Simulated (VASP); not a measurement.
Here is the system:

```
MnI2
1.0
    4.16858     0.00000     0.00000
   -2.08429     3.61010     0.00000
    0.00000     0.00000     7.14620
Mn I
1 2
Direct
  0.00000   0.00000   0.00000
  0.33333   0.66667   0.23089
  0.66667   0.33333   0.76911
```

Level of theory: PBEsol GGA, VASP's PBE PAW potentials (set 64) (plane waves; VASP). Settings: 300 eV cut-off, 5×5×3 Γ-centred mesh, Fermi-Dirac smearing of 0.050 eV, potentials Mn_pv I.

At this cut-off the stress carries a Pulay error, which pulls relaxed volumes low. Energy and stress use the plane-wave basis of the starting cell. The run has a spin-polarised start. Other spin orders were not tried in this run.

Question: The ions, cell shape and volume are relaxed. What does this cell relax into?

Answer: 
```
MnI2
1.0
    4.06619     0.00000     0.00000
   -2.03310     3.52143     0.00000
    0.00000     0.00000     6.94016
Mn I
1 2
Direct
  0.00000   0.00000   0.00000
  0.33333   0.66667   0.23572
  0.66667   0.33333   0.76428
```
Space group P-3m1 (164), at a tolerance of 0.03 Å. The cell ends with 5.00 μB, on the sites 4.34 0.11 0.11 μB.

Question: How do energy and volume change from the first to the last step?

Answer: The energy (σ→0) changes by -13.8 meV/atom and the volume by -7.6 %, in 13 ionic steps.

The structure comes from a computed database's MnI2 entry (P-3m1); how it stands against other phases isn't given here. This run relaxes it. Symmetry was kept, so distortions that lower it aren't found. The run is one of a series of settings (EDIFFG = -0.01, IBRION = 2, ISIF = 3, NSW = 50 against the base run), some of them coarse on purpose.
